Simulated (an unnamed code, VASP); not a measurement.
**Cross-check of GeF2 between VASP and the unnamed code**

Wanted: the spread between two codes on one cell, functional and k mesh. The cell is generated by rule, not measured, and may not be a known phase. The cell is taken from a series of runs on this material, whose earlier steps may have relaxed, scaled, displaced or heated it; both programs get it as it stands.

Method: plane waves, with VASP 6.6.1 beside it; PBEsol, in the unnamed code.

The structure was built from a prototype and need not be the compound's stable phase.

## (1) Starting point

The structure is cubic, space group Fm-3m (No. 225). The conventional cell has a = 5.453 Å, b = 5.453 Å, c = 5.453 Å, α = 90.00°, β = 90.00°, γ = 90.00°. Ge has 8 F at 2.36 Å nearest. Nearest to F lie 4 Ge at 2.36 Å. Farther neighbours and most contacts between anions are not listed.

## (2) the unnamed code: zone-centre phonons, PBEsol

The unnamed code runs on its default PAW (the set named soft_2) files.

Second derivatives magnify differences that forces hide, and they need a tight electronic threshold.

Contents of input.yaml:

```yaml
crystal:
  lattice:
    - [0.0, 2.7266772251, 2.7266772251]
    - [2.7266772251, 0.0, 2.7266772251]
    - [2.7266772251, 2.7266772251, 0.0]
  atoms:
    - { symbol: Ge, position: [0.0, 0.0, 0.0] }
    - { symbol: F, position: [0.25, 0.25, 0.25] }
    - { symbol: F, position: [0.75, 0.75, 0.75] }
kpoints:
  mp_grid: { grid: [8, 8, 8] }
hamiltonian:
  xc: pbesol
scf:
  occupations: { method: fixed }
output:
  eigenvalues: true
phonons:
  method: dfpt
  dielectric: true
  rigid_motions: translations
  raman: true
```

Started as:

```sh
$ dft run input.yaml --threads 4 --pin off --max-ram 7168MiB --backend cpu --events-out ev --progress --plain --runs-dir out
```

Numbers of over 12 decimals in the logs are rounded to 6 here.

Output:

```text
Engine: dft, aarch64-unknown-linux-gnu
Pseudopotentials: kind: paw
Pseudopotential: Ge, paw, valence charge 14, recommended cutoff 420 eV (normal), Ge.paw
Pseudopotential: F, paw, valence charge 7, recommended cutoff 420 eV (normal), F.paw
Functional definition: PBEsol
  exchange = pbesol_x
  correlation = pbesol_c
Crystal: 3 atoms, lattice volume = 40.544 Å³
Basis set: ecut = 420 eV, 821 PW (Γ), exchange–correlation on 54×54×54 points (8 copies of the dense FFT grid, shifted against one another)
Bands: 18, of which v1, the nominal top of the filled ones, is band 14 counted from 1 (13 counted from 0)
Symmetry: 48 space group operations
k-points: 95 of 512 (irreducible under 4 space group operations, time reversal used)
Non-local potential: Ge, projectors of the file, l = 0: 2, l = 1: 2, l = 2: 3, l = 3: 1
Non-local potential: F, projectors of the file, l = 0: 2, l = 1: 2, l = 2: 1
PAW form: soft (Blöchl's): semilocal exchange-correlation on the pseudo side does not see the compensation charge
PAW frozen core: Ge, regenerated for the run's functional, and the local potential with it (the file was generated under x = pbe(κ = 0.804, μ = 0.219515), c = pbe(β = 0.066725))
PAW frozen core: F, regenerated for the run's functional, and the local potential with it (the file was generated under x = pbe(κ = 0.804, μ = 0.219515), c = pbe(β = 0.066725))
PAW one-centre angular grid: Ge, 590 points (default); XC on 64 Gauss nodes
PAW one-centre angular grid: F, 110 points (default); XC on 64 Gauss nodes
Initial density: superposition of atomic densities (neutral atoms: chi_scale 0, normalization atom), corrected by the library's trained network
Initial wavefunctions: pseudopotential atomic-orbital guess
Functional: x = pbesol(κ = 0.804, μ = 0.123457), c = pbesol(β = 0.046)
SCF iter   1: F=—  HF=-5854.497138 eV  |F-HF|=—  |Δ(HF+E_count)|=         —  Δρ=1.39e-2  dr2=4.95e-2  ethr=1.77e-3  ⟨swp⟩=3.9  Hψ=6932  notcnv=0  defer=136
preconditioner: auto → none  [insulator: Δε(μ)=3.585 eV  Ē_g=20.188 eV  n_scr=14 (ndim 8)  ℏωp=30.9 eV  f_vac=0.119  ε∞_Penn≈3.3]
SCF iter   2: F=—  HF=-5854.489153 eV  |F-HF|=—  |Δ(HF+E_count)|=   7.99e-3  Δρ=8.47e-3  dr2=1.93e-2  ethr=1.77e-4  ⟨swp⟩=2.0  Hψ=3552  notcnv=0  defer=153
SCF iter   3: F=—  HF=-5854.483691 eV  |F-HF|=—  |Δ(HF+E_count)|=   5.46e-3  Δρ=6.56e-4  dr2=1.24e-4  ethr=6.88e-5  ⟨swp⟩=2.0  Hψ=2521  notcnv=0  defer=169
SCF iter   4: F=—  HF=-5854.483764 eV  |F-HF|=—  |Δ(HF+E_count)|=   7.33e-5  Δρ=2.02e-4  dr2=8.42e-6  ethr=4.42e-7  ⟨swp⟩=2.0  Hψ=2449  notcnv=0  defer=161
SCF iter   5: F=—  HF=-5854.483775 eV  |F-HF|=—  |Δ(HF+E_count)|=   1.10e-5  Δρ=3.08e-5  dr2=1.70e-7  ethr=3.01e-8  ⟨swp⟩=2.1  Hψ=2411  notcnv=0  defer=15
SCF iter   6: F=—  HF=-5854.483777 eV  |F-HF|=—  |Δ(HF+E_count)|=   1.95e-6  Δρ=6.85e-6  dr2=1.13e-8  ethr=6.07e-10  ⟨swp⟩=2.0  Hψ=3037  notcnv=0
SCF iter   7: F=—  HF=-5854.483777 eV  |F-HF|=—  |Δ(HF+E_count)|=   8.46e-9  Δρ=1.17e-6  dr2=2.35e-10  ethr=4.03e-11  ⟨swp⟩=2.0  Hψ=3028  notcnv=0
SCF iter   8: F=-5854.483777 eV  HF=-5854.483777 eV  |F-HF|=9.09e-13  |Δ(HF+E_count)|=  3.27e-11  Δρ=8.96e-8  dr2=1.60e-12  ethr=1.00e-12  ⟨swp⟩=7.4  Hψ=9040  notcnv=0
SCF 1 converged in 8 iterations: F = -5854.483777 eV  dr2 = 1.60e-12
  greatest PAW one-centre occupation: 0.999 electrons in one spin orbital (limit 2), on the Ge atom at site 0 (counted from 0), in its partial waves of l = 2
DFPT response loops at Γ: preconditioner auto → none (the input reference at scf.mixing.eps_inf says where Resta's filter doesn't serve); β = 0.50; Broyden in place of MSR1
── the response to a field inside a basis, on 8×8×8 k-points: an SCF that follows is theirs, and a resumed run solves both again ──
Bands: 15, of which v1, the nominal top of the filled ones, is band 14 counted from 1 (13 counted from 0)
k-points: 60 of 512 (irreducible under 12 space group operations)
Initial density: handed on by an earlier stage of this run
Initial wavefunctions: pseudopotential atomic-orbital guess (no wavefunctions were taken with the density)
Eigensolver: Dense (60 Hₖ)
SCF iter   1: F=—  HF=-5854.483544 eV  |F-HF|=—  |Δ(HF+E_count)|=         —  Δρ=7.01e-4  dr2=3.30e-5  ethr=1.00e-1
preconditioner: auto → none  [insulator: Δε(μ)=3.795 eV  Ē_g=17.891 eV  n_scr=14 (ndim 8)  ℏωp=30.9 eV  f_vac=0.115  ε∞_Penn≈4.0]
SCF iter   2: F=—  HF=-5854.483545 eV  |F-HF|=—  |Δ(HF+E_count)|=   9.01e-7  Δρ=2.97e-4  dr2=1.69e-5  ethr=1.18e-7
SCF iter   3: F=—  HF=-5854.483547 eV  |F-HF|=—  |Δ(HF+E_count)|=   1.28e-6  Δρ=1.92e-4  dr2=4.25e-6  ethr=6.02e-8
SCF iter   4: F=—  HF=-5854.483546 eV  |F-HF|=—  |Δ(HF+E_count)|=   1.56e-7  Δρ=1.87e-5  dr2=4.86e-8  ethr=1.52e-8
SCF iter   5: F=—  HF=-5854.483547 eV  |F-HF|=—  |Δ(HF+E_count)|=   2.92e-8  Δρ=4.98e-6  dr2=3.74e-9  ethr=1.74e-10
SCF iter   6: F=-5854.483547 eV  HF=-5854.483547 eV  |F-HF|=3.64e-11  |Δ(HF+E_count)|=   1.26e-9  Δρ=4.03e-7  dr2=4.35e-11  ethr=1.34e-11
SCF 1 converged in 6 iterations: F = -5854.483547 eV  dr2 = 4.35e-11
DFPT response loops at Γ: mixed as the last ones told, above
DFPT response loops at Γ: mixed as the last ones told, above
DFPT response loops at Γ: mixed as the last ones told, above
SCF converged after 8 iterations
Free energy (F): -5854.483777 eV
Harris-Foulkes:  -5854.483777 eV  (|F-HF|=9.09e-13)
Internal energy: -5854.483777 eV  (E = F + TS)
E sigma→0 (E₀):  -5854.483777 eV
Fermi energy:    4.910903 eV
--- Per-component energies (eV) ---
  E_band       = -231.035453
  E_kinetic    = 518.846991
  E_local      = -3404.047319  (includes V_loc(G=0)·N_el)
  E_nonlocal   = 559.353325
  E_hartree    = 1393.707961
  E_xc         = -231.304145
  E_vxc        = -265.966512  (∫ρ·V_xc dr)
  E_paw        = -2356.379704  (= ΣΔE_a)
  E_vpaw       = -426.641552  (= ΣTr[D̂ρ^β])
  E_aug_tail   = 0.003664  (compensation charges beyond the density's cutoff)
  E_ewald      = -2335.667371
  E_core_change = 1.002821  (= ΣΔE_core)
  E_smearing   = -0.000000  (= −TS)
  E_closure    = -0.000000  (closes the sum)
  Σ components = -5854.483777   (vs F -5854.483777, Δ=0.00e0)
--- Band table (eV; the first three rows and the last of 95) ---
  k-point 0: bands = [... 10 lower, 1.1081, 2.1895, 2.1895, 2.1895, 10.3325, 10.3325, 10.3325, 16.0928]
  k-point 1: bands = [... 10 lower, 1.1041, 2.1215, 2.1215, 2.8652, 10.0713, 10.4917, 10.4917, 16.7800]
  k-point 2: bands = [... 10 lower, 1.1060, 1.9483, 1.9483, 3.8885, 9.7442, 10.8869, 10.8869, 17.8994]
  k-point 94: bands = [... 10 lower, 1.1266, 2.7500, 2.7744, 4.8833, 10.3942, 10.3942, 12.0363, 14.3374]
--- Phonons (Γ-DFPT): 2 representative perturbations + reference, on 95 of 512 k-points (Σ response iterations 7) ---
  k mesh reduced under 4 symmetry operations, with k and −k counted as one. Each operation leaves every solved perturbation unchanged. A smaller set is not considered because the run solves the response to a homogeneous field
  ASR residual: 1.884e-5 → 0.000e0 eV/Å²; symmetrization residual: 7.214e-7 eV/Å²
  ASR residual per site (eV/Å²): 1.88e-5 8.80e-6 8.80e-6
  Γ frequencies (cm⁻¹): -112.55 -112.55 -112.55 0.00 0.00 0.00 260.59 260.59 260.59
  ε∞ (high-frequency dielectric tensor):
        3.895400    -0.000000    -0.000000
        0.000000     3.895400     0.000000
        0.000000    -0.000000     3.895400
  softest optical mode at Γ: -112.55 cm⁻¹; the repairs (sum rule, projections) moved no ω² at Γ by more than (0.47 cm⁻¹)²
  Born effective charges Z* (e; rows j = field, columns β = displacement):
    site 0:
         3.51230    0.00000    0.00000
        -0.00000    3.51230    0.00000
         0.00000    0.00000    3.51230
    site 1:
        -1.75615   -0.00000   -0.00000
         0.00000   -1.75615   -0.00000
         0.00000   -0.00000   -1.75615
    site 2:
        -1.75615   -0.00000   -0.00000
         0.00000   -1.75615   -0.00000
         0.00000   -0.00000   -1.75615
  Z* charge neutrality: 2.088e-5 e pre-enforcement
  k-mesh period / interband length: 30.8 Å / 1.19 Å = 25.87 at k = (0.0000, -0.5000, -0.5000), direct gap 4.046 eV — 14 or more, which is no proof of convergence
  Raman tensors (in the event stream and the table raman_tensors.tsv): an entry may err by 2.1e-2 Å², one of the second-order susceptibility by 1.8e-19 pm/V (basis, points and sum rule); their sum over the sites missed zero by 6.661e-16 Å² ahead of its enforcement
  optical modes at Γ without the LO–TO term, one row a degenerate level:
      ω (cm⁻¹)  modes    IR ((D/Å)²/amu)  static Raman (Å⁴/amu)  depolarisation
       -112.55      3            34.2265                 0.0000               —
        260.59      3             0.0000                18.5506           0.750
  optical modes at Γ + LO–TO along q̂ = [1.0000, 0.0000, 0.0000]:
      ω (cm⁻¹)  modes    IR ((D/Å)²/amu)  static Raman (Å⁴/amu)  depolarisation
       -112.55      2            22.8177                 0.0000               —
        260.59      3             0.0000                18.5506           0.750
        376.03      1            11.4088                 0.0000               —
  optical modes at Γ + LO–TO along q̂ = [0.0000, 1.0000, 0.0000]:
      ω (cm⁻¹)  modes    IR ((D/Å)²/amu)  static Raman (Å⁴/amu)  depolarisation
       -112.55      2            22.8177                 0.0000               —
        260.59      3             0.0000                18.5506           0.750
        376.03      1            11.4088                 0.0000               —
  optical modes at Γ + LO–TO along q̂ = [0.0000, 0.0000, 1.0000]:
      ω (cm⁻¹)  modes    IR ((D/Å)²/amu)  static Raman (Å⁴/amu)  depolarisation
       -112.55      2            22.8177                 0.0000               —
        260.59      3             0.0000                18.5506           0.750
        376.03      1            11.4088                 0.0000               —
```

Run time: 96 s. Hardware: 4 threads of Arm Neoverse V1, shared host; peak memory 0.99 GiB.

In the SCF lines HF is the Harris–Foulkes energy and dr2 the Hartree energy of the density residual, in eV; the loop may stop once dr2 is under the threshold and the program's other checks hold. Hψ counts applications of the Hamiltonian.

(Continued in part 2 of 3.)

[Lines on the potential files, build, host, timing and source positions are cut from VASP's logs without a mark.]

[Logs are printed without paths, hosts, clocks, repeated set-up lines and the standing remarks that a program may print on its own settings, such as how far it seeks lower states.]

[Hosts, paths, dates, database ids (printed as entryN), source tags and the programs' standing remarks are cut or masked in the printed files.]

[VASP runs that did not converge can be left out without a line of their own.]
